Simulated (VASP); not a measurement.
Level of theory: PBE GGA, VASP's PBE PAW potentials (set 64) (plane waves; VASP).

Input for VASP

**INCAR**
```
! general
SYSTEM = BN
PREC   = Accurate
ENCUT  = 520
LREAL  = F
LASPH  = T

! electronic loop
EDIFF  = 1E-6
NELM   = 100
ALGO   = Normal

! smearing
ISMEAR = 0
SIGMA  = 0.05

! functional
GGA    = PE

! ions
IBRION = 2
NSW    = 60
ISIF   = 3
EDIFFG = -0.02

! output
LWAVE  = F
LCHARG = F
```

### KPOINTS
```
Automatic mesh
0
Gamma
9 9 3
0 0 0
```

**POSCAR**
```
BN
1.0
  1.2562084556  -2.1758172626   0.0000000000
  1.2562084556   2.1758172626   0.0000000000
  0.0000000000   0.0000000000   7.6407751995
B N
2 2
direct
  0.3333330000   0.6666670000   0.2500000000
  0.6666670000   0.3333330000   0.7500000000
  0.6666670000   0.3333330000   0.2500000000
  0.3333330000   0.6666670000   0.7500000000
```

POTCAR, in this order: B N (PBE.64 set). Program: vasp_std.

Without a dispersion term in the relaxation, distances and binding between the weakly bound layers, chains or molecules are unreliable, and so is what depends on them.

What does the run give for the energy per atom (σ→0)?

* **energy per atom (σ→0)**: -8.801 eV/atom

File OSZICAR:
```
...
   1 F= -.35202283E+02 E0= -.35202283E+02  d E =-.352023E+02
       N       E                     dE             d eps       ncg     rms          rms(c)
DAV:   1    -0.352025417055E+02   -0.25884E-03   -0.50732E-03   636   0.641E-01    0.702E-02
DAV:   2    -0.352023853801E+02    0.15633E-03   -0.27024E-04   660   0.148E-01    0.255E-02
DAV:   3    -0.352023602185E+02    0.25162E-04   -0.60637E-05   712   0.612E-02    0.942E-03
DAV:   4    -0.352023562109E+02    0.40076E-05   -0.83089E-06   752   0.256E-02    0.361E-03
DAV:   5    -0.352023556557E+02    0.55524E-06   -0.17792E-06   496   0.115E-02
   2 F= -.35202356E+02 E0= -.35202356E+02  d E =-.724432E-04
```

The compound is BN in the hex structure. This run relaxes it, but on the flat energy curve between the layers it meets the force threshold with about 0.29 GPa of stress left along c, so the final layer spacing and volume aren't PBE's minimum. Symmetry was kept, so distortions that lower it aren't found. The start is the result of an earlier pass.
